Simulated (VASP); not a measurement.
VASP runs on Ti₃Pb (space group P6_3/mmc) share one base input (PBEsol GGA, plane waves, VASP's PBE PAW potentials (set 64)) and change the settings named in each case.

### INCAR
```
ALGO = Normal
EDIFF = 1E-6
ENCUT = 300
GGA = PS
ISIF = 2
ISMEAR = 0
LASPH = .TRUE.
LCHARG = .FALSE.
LMAXMIX = 4
LREAL = .FALSE.
LWAVE = .FALSE.
NELM = 100
PREC = Accurate
SIGMA = 0.136
SYSTEM = Ti3Pb
```

File POSCAR:
```
Ti3Pb
1
    5.9829680000     0.0000000000     0.0000000000
   -2.9914840000     5.1814030000     0.0000000000
    0.0000000000     0.0000000000     4.8283970000
Ti Pb
6 2
Direct
  0.1616250000   0.3232500000   0.2500000000
  0.8383750000   0.6767500000   0.7500000000
  0.8383750000   0.1616250000   0.7500000000
  0.1616250000   0.8383750000   0.2500000000
  0.6767500000   0.8383750000   0.2500000000
  0.3232500000   0.1616250000   0.7500000000
  0.3333330000   0.6666670000   0.7500000000
  0.6666670000   0.3333330000   0.2500000000
```

KPOINTS:
```
Automatic mesh
0
Gamma
4 4 5
0 0 0
```

POTCAR, in this order: Ti_sv Pb_d (PBE.64 set). Program: vasp_std.

| change | E(σ→0) (eV/atom) | pressure (GPa) | largest force (eV/Å) | −TS (eV) |
|---|---|---|---|---|
| base run | -7.3514 | -5.16 | 0.048 | -0.0829 |
| GGA removed, POTCAR Ti_sv Pb_d (LDA.64 set) | -7.5762 | -8.57 | 0.098 | -0.0821 |
| GGA_COMPAT = .FALSE., LNONCOLLINEAR = .TRUE., LSORBIT = .TRUE., MAGMOM = 0.0 0.0 0.0 0.0 0.0 0.0 0.0 0.0 0.0 0.0 0.0 0.0 0.0 0.0 0.0 0.0 0.0 0.0 0.0 0.0 0.0 0.0 0.0 0.0, program vasp_ncl | -7.4878 | -5.46 | 0.039 | -0.0814 |
| KPOINTS 3×3×3 Γ-centred mesh | -7.3361 | -4.83 | 0.117 | -0.1130 |
 Energies of different potentials or functionals have different zeros.  Unless said otherwise, spin-orbit coupling is left out, though it shifts the bands of the heavy elements here. At 300 eV the pressure can carry a Pulay error.

Left out are runs that ran out of time, are held back, or changed the cell or the kind of run, fixed moments of cells without a moment, rows past the twelfth, gaps on odd meshes, pressures of charged cells and columns that move by less than the noise.

The structure comes from a computed database's Ti3Pb entry (P6_3/mmc); how it stands against other phases isn't given here. The cell was not relaxed at this level, its lattice was scaled by up to 2.5 %.
